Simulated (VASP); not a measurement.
# Ta5Ti6Nb5Al8C8 (P1) in VASP: single point with PBE

Aim: the single point of Ta5Ti6Nb5Al8C8 with PBE.

Program: VASP 6.6.1. These are calculated values, not measurements. Logs are shortened: lines on timing, memory, paths and dates and some standing lists are left out, and cuts for length are marked.

## Step 1: The cell of the first run

The typed cell holds 32 atoms: a = 6.193 Å, b = 6.187 Å, c = 13.794 Å, α = 90.01°, β = 90.01°, γ = 120.00°.

## Step 2: Single point, PBE

INCAR

```
SYSTEM = Ta5Ti6Nb5Al8C8
PREC = Accurate
ENCUT = 520
EDIFF = 1E-6
ISMEAR = 1
SIGMA = 0.15
LREAL = Auto
LASPH = .TRUE.
NELM = 100
ALGO = Normal
ISIF = 2
LWAVE = .FALSE.
LCHARG = .TRUE.
GGA = PE
LELF = .TRUE.
LVHAR = .TRUE.
NBANDS = 146
```

KPOINTS

```
Automatic mesh
0
G
  3 3 1
  0 0 0
```

POSCAR

```
Ta5Ti6Nb5Al8C8
1.0
    6.1927410000      0.0014950000     -0.0002930000
   -3.0950710000      5.3572800000     -0.0005050000
   -0.0006580000     -0.0017040000     13.7939210000
C Al Ti Nb Ta
8 8 6 5 5
Direct
    0.0013000000      0.0017100000      0.0014700000
    0.9982200000      0.9976200000      0.5019600000
    0.0029200000      0.4994500000      0.0012000000
    0.9969500000      0.4993700000      0.5015900000
    0.4996200000      0.9986100000      1.0000000000
    0.5021800000      0.0018000000      0.5004700000
    0.4973000000      0.4993600000      0.0010700000
    0.5038200000      0.5006400000      0.5014300000
    0.1645100000      0.3279000000      0.7515900000
    0.3312800000      0.1637300000      0.2484000000
    0.1640900000      0.8356800000      0.7509700000
    0.3363300000      0.6696000000      0.2479500000
    0.6663300000      0.3326300000      0.7517300000
    0.8327300000      0.1623800000      0.2484100000
    0.6718900000      0.8354600000      0.7510400000
    0.8350900000      0.6711900000      0.2478600000
    0.1658800000      0.3309300000      0.0850500000
    0.3323300000      0.1656700000      0.9156500000
    0.1669800000      0.8342800000      0.0851700000
    0.8340800000      0.1657300000      0.9154600000
    0.6681000000      0.8342700000      0.0848800000
    0.8335800000      0.6660700000      0.5892800000
    0.1670300000      0.3336300000      0.4086000000
    0.3327400000      0.6653300000      0.5921400000
    0.1659300000      0.8324100000      0.4094400000
    0.6663800000      0.3320700000      0.0864200000
    0.8346800000      0.6684600000      0.9133000000
    0.3332200000      0.1670400000      0.5904000000
    0.3339800000      0.6672500000      0.9136500000
    0.8346900000      0.1674900000      0.5913200000
    0.6679000000      0.3347300000      0.4093000000
    0.6673400000      0.8324800000      0.4106800000
```

Potentials or basis: VASP PAW PBE potentials, release 64 (C, Al, Ti_sv, Nb_sv, Ta_pv).

Run with:

```console
> cat potpaw_PBE.64/C/POTCAR potpaw_PBE.64/Al/POTCAR potpaw_PBE.64/Ti_sv/POTCAR potpaw_PBE.64/Nb_sv/POTCAR potpaw_PBE.64/Ta_pv/POTCAR > POTCAR
> mpirun -np 1 vasp_std > vasp.out
```

OUTCAR:

```text
SYSTEM = Ta5Ti6Nb5Al8C8
   PREC = Accurate
   ENCUT = 520
   EDIFF = 1E-6
   ISMEAR = 1
   LREAL = Auto
   LASPH = .TRUE.
   NELM = 100
   ISIF = 2
   GGA = PE

 ion  position               nearest neighbor table
   1  0.001  0.002  0.001-  17 2.11  21 2.13  19 2.13  18 2.13  20 2.14  27 2.16
   2  0.998  0.998  0.502-  22 2.15  30 2.17  28 2.17  32 2.18  25 2.19  23 2.21
   3  0.003  0.499  0.001-  17 2.12  19 2.14  20 2.14  29 2.15  26 2.15  27 2.18
   4  0.997  0.499  0.502-  22 2.14  30 2.17  31 2.18  25 2.19  24 2.19  23 2.21
   5  0.500  0.999  0.000-  21 2.13  19 2.14  18 2.14  29 2.14  20 2.14  26 2.15
   6  0.502  0.002  0.500-  28 2.18  32 2.18  30 2.18  31 2.18  25 2.20  24 2.20
   7  0.497  0.499  0.001-  17 2.12  21 2.13  18 2.14  29 2.15  26 2.15  27 2.18
   8  0.504  0.501  0.501-  22 2.14  28 2.17  32 2.17  31 2.18  24 2.19  23 2.21
   9  0.165  0.328  0.752-  30 2.83  28 2.84  24 2.85  20 2.87  18 2.87  29 2.88  11 3.04  15 3.05
                            13 3.09  13 3.10  15 3.14  11 3.14
  10  0.331  0.164  0.248-  25 2.84  23 2.84  31 2.86  19 2.86  26 2.87  17 2.87  16 3.06  12 3.07
                            14 3.08  14 3.11  12 3.11  16 3.13
  11  0.164  0.836  0.751-  28 2.84  24 2.85  22 2.85  27 2.85  18 2.88  29 2.89   9 3.04  15 3.05
                            13 3.09  13 3.10   9 3.14  15 3.15
  12  0.336  0.670  0.248-  25 2.86  23 2.86  32 2.86  21 2.87  19 2.87  17 2.89  14 3.06  10 3.07
                            16 3.08  16 3.11  10 3.11  14 3.13
  13  0.666  0.333  0.752-  30 2.84  28 2.85  27 2.86  22 2.87  20 2.88  18 2.88  11 3.09   9 3.09
                            15 3.09  15 3.09  11 3.10   9 3.10
  14  0.833  0.162  0.248-  23 2.85  32 2.85  21 2.86  31 2.86  26 2.87  17 2.88  16 3.05  12 3.06
                            10 3.08  10 3.11  12 3.13  16 3.14
  15  0.672  0.835  0.751-  30 2.83  24 2.85  22 2.85  27 2.85  20 2.88  29 2.88  11 3.05   9 3.05
                            13 3.09  13 3.09   9 3.14  11 3.15
  16  0.835  0.671  0.248-  25 2.85  32 2.86  21 2.86  19 2.86  31 2.87  26 2.87  14 3.05  10 3.06
                            12 3.08  12 3.11  10 3.13  14 3.14
  17  0.166  0.331  0.085-   1 2.11   3 2.12   7 2.12  10 2.87  14 2.88  12 2.89  29 2.97
  18  0.332  0.166  0.916-   1 2.13   5 2.14   7 2.14   9 2.87  11 2.88  13 2.88  26 2.96  29 3.09
                            29 3.10
  19  0.167  0.834  0.085-   1 2.13   3 2.14   5 2.14  10 2.86  16 2.86  12 2.87  27 2.97  29 2.97

  20  0.834  0.166  0.915-   1 2.14   5 2.14   3 2.14   9 2.87  15 2.88  13 2.88  26 2.96  29 3.09
                            29 3.10
  21  0.668  0.834  0.085-   1 2.13   5 2.13   7 2.13  14 2.86  16 2.86  12 2.87  27 2.96  29 2.96
[... 9 lines left out ...]
  26  0.666  0.332  0.086-   5 2.15   7 2.15   3 2.15  10 2.87  14 2.87  16 2.87  18 2.96  20 2.96
                            27 2.99
  27  0.835  0.668  0.913-   1 2.16   3 2.18   7 2.18  15 2.85  11 2.85  13 2.86  21 2.96  19 2.97
                            26 2.99  29 3.10  29 3.10
  28  0.333  0.167  0.590-   8 2.17   2 2.17   6 2.18  11 2.84   9 2.84  13 2.85  25 3.07  31 3.08
                            23 3.08  24 3.08  30 3.09  22 3.09  22 3.10  24 3.10  30 3.10
  29  0.334  0.667  0.914-   5 2.14   7 2.15   3 2.15   9 2.88  15 2.88  11 2.89  21 2.96  19 2.97
[... 208 lines left out ...]
     AMIX_MAG =   1.60;   BMIX_MAG =  1.00
  volume/ion in A,a.u.               =      14.30        96.52
  Fermi-wavevector in a.u.,A,eV,Ry     =   1.334648  2.522120 24.235872  1.781286
  Thomas-Fermi vector in A             =   2.463414
   LORBIT       =      0    0 simple, 1 ext, 2 COOP (PROOUT), +10 PAW based schemes
   GGA     = PE    functional components
   LHFCALC =     F    Hartree Fock is set to
   AEXX    =    0.0000 exact exchange contribution
   IVDW    =     0    specifies the selected vdW correction
   LEPSILON=     F    determine dielectric tensor
   LRPA    =     F    only Hartree local field effects (RPA)
 non-spin polarized calculation
 Methfessel and Paxton  Order N= 1 SIGMA  =   0.15
  energy-cutoff  :      520.00
  volume of cell :      457.69
 maximum number of plane-waves:     12353
 NGX is ok and might be reduce to    48
   NGX = 23   NGY = 23   NGZ = 51

 number of electron     247.9999996 magnetization

 Free energy of the ion-electron system (eV)
  ---------------------------------------------------
  ext. energy  EPLUGINS =         0.00000000
  ---------------------------------------------------
  free energy    TOTEN  =      -281.05086472 eV

  energy without entropy =     -281.05291310  energy(sigma->0) =     -281.05154751

 E-fermi :   8.4212     XC(G=0): -11.7495

 val. band max:        8.3456229818   @ k =   0.3333   0.3333  -0.0000
 cond. band min:       8.4219108394   @ k =   0.0000   0.0000   0.0000
 fundamental gap:      0.0762878576
 Fermi energy:         8.4212449172

 k-point     1 :       0.0000    0.0000    0.0000
  band No.  band energies     occupation
      1     -48.3969      2.00000
      2     -48.3935      2.00000
      3     -48.3451      2.00000
      4     -48.3311      2.00000
      5     -48.3176      2.00000
      6     -48.2969      2.00000
[... 684 lines left out ...]
    135       9.8418     -0.00000
    136       9.9086     -0.00000
 [bands above 136 left out]

------------------------ aborting loop because EDIFF is reached ----------------------------------------

  FORCE on cell =-STRESS in cart. coord.  units (eV):
  Direction    XX          YY          ZZ          XY          YZ          ZX
  --------------------------------------------------------------------------------------
  -------------------------------------------------------------------------------------
  Total        0.0649405      0.0440089      0.0287120     -0.0022408     -0.0241828      0.0122703
  in kB        0.2273269      0.1540549      0.1005075     -0.0078442     -0.0846530      0.0429528
  external PRESSURE =       0.1606298 kB  Pullay stress =       0.0000000 kB

 VOLUME and BASIS-vectors are now :
 -----------------------------------------------------------------------------
  energy-cutoff  :      520.00
  volume of cell :      457.69
      direct lattice vectors                 reciprocal lattice vectors
     6.192741000  0.001495000 -0.000293000     0.161456866  0.093278767  0.000019225
    -3.095071000  5.357280000 -0.000505000    -0.000045055  0.186635861  0.000023053
    -0.000658000 -0.001704000 13.793921000     0.000003428  0.000008814  0.072495704

 POSITION                                       TOTAL-FORCE (eV/Angst)
 -----------------------------------------------------------------------------------
      0.00276      0.00916      0.02028         0.000788     -0.026350     -0.011789
      3.09368      5.34517      6.92320         0.025072      0.010553     -0.025412
     -1.52775      2.67570      0.01630        -0.045055     -0.002373      0.000192
      4.62794      2.67590      6.91835         0.043642      0.030514     -0.008262
      0.00325      5.35058     -0.00065        -0.003467      0.035951      0.011466
      3.10397      0.00954      6.90330        -0.024424     -0.041029     -0.006280
[... 24 lines left out ...]
      3.09985      1.79354      5.64549         0.000677     -0.000220     -0.038937
      1.55581      4.46013      5.66427        -0.004103     -0.001110     -0.040564
 -----------------------------------------------------------------------------------
    total drift:                               -0.016256     -0.002814     -0.005731

  FREE ENERGIE OF THE ION-ELECTRON SYSTEM (eV)
  ---------------------------------------------------
  free  energy   TOTEN  =      -281.0508647236 eV

  energy  without entropy=     -281.0529130962  energy(sigma->0) =     -281.05154751
```

OSZICAR:

```text
N       E                     dE             d eps       ncg     rms          rms(c)
DAV:   1     0.322742200836E+04    0.32274E+04   -0.12241E+05  1460   0.181E+03
DAV:   2     0.217165226852E+03   -0.30103E+04   -0.29338E+04  1460   0.611E+02
DAV:   3    -0.262685632398E+03   -0.47985E+03   -0.46229E+03  2256   0.210E+02
DAV:   4    -0.320971863944E+03   -0.58286E+02   -0.57344E+02  2152   0.677E+01
[... 13 lines left out ...]
DAV:  18    -0.281050861149E+03   -0.22979E-04   -0.82189E-04  2128   0.102E-01    0.332E-02
DAV:  19    -0.281050866541E+03   -0.53925E-05   -0.14926E-04  2112   0.595E-02    0.234E-02
DAV:  20    -0.281050866382E+03    0.15958E-06   -0.82568E-05  2128   0.457E-02    0.165E-02
DAV:  21    -0.281050865105E+03    0.12769E-05   -0.27921E-05  2112   0.249E-02    0.629E-03
DAV:  22    -0.281050864724E+03    0.38106E-06   -0.60134E-06  1512   0.105E-02
   1 F= -.28105086E+03 E0= -.28105155E+03  d E =0.204837E-02
```

stdout:

```text
POSCAR found type information on POSCAR C AlTiNbTa
 POSCAR found :  5 types and      32 ions
 scaLAPACK will be used
 LDA part: xc-table for (Slater+PW92), standard interpolation
 POSCAR, INCAR and KPOINTS ok, starting setup
 FFT: planning ... GRIDC
 FFT: planning ... GRID_SOFT
 FFT: planning ... GRID
 WAVECAR not read
 entering main loop
```

Wall time 20 min (1 thread of AMD EPYC 7R43 (Zen 3), shared host); peak memory 0.65 GiB.

Results:

```
Free energy            : -281.0509 eV
Pressure               : 0.0 GPa
Largest force          : 0.054 eV/Å
Band gap on the k mesh : zero (bands 124 and 125 overlap by 0.52 eV)
```

Forces on the atoms (eV/Å):
```
C    0.001 -0.026 -0.012
C    0.025  0.011 -0.025
C   -0.045 -0.002  0.000
C    0.044  0.031 -0.008
C   -0.003  0.036  0.011
C   -0.024 -0.041 -0.006
C    0.046  0.000  0.006
C   -0.045  0.001  0.004
Al   0.001  0.003  0.006
Al  -0.003 -0.001 -0.002
Al   0.000 -0.001  0.007
Al  -0.002 -0.003 -0.001
Al   0.000  0.003  0.004
Al   0.004  0.002 -0.006
Al   0.000 -0.001  0.006
Al   0.002  0.000  0.002
Ti   0.003 -0.006  0.029
Ti   0.002 -0.002 -0.031
Ti  -0.003 -0.002  0.031
Ti  -0.007  0.004 -0.027
Ti  -0.001 -0.003  0.031
Ti   0.007 -0.002  0.027
Nb   0.001  0.002  0.007
Nb  -0.001 -0.002 -0.014
Nb   0.003 -0.001  0.012
Nb   0.000  0.001 -0.018
Nb   0.000 -0.002  0.015
Ta  -0.004  0.000  0.033
Ta  -0.001  0.004 -0.034
Ta   0.004  0.001  0.032
Ta   0.001  0.000 -0.039
Ta  -0.004 -0.001 -0.041
```

Caveat: the k points lie up to 0.46 Å⁻¹ apart, too coarse for converged energies and pressures of a metal; spin-orbit coupling is left out, which moves the levels of the heavy elements.
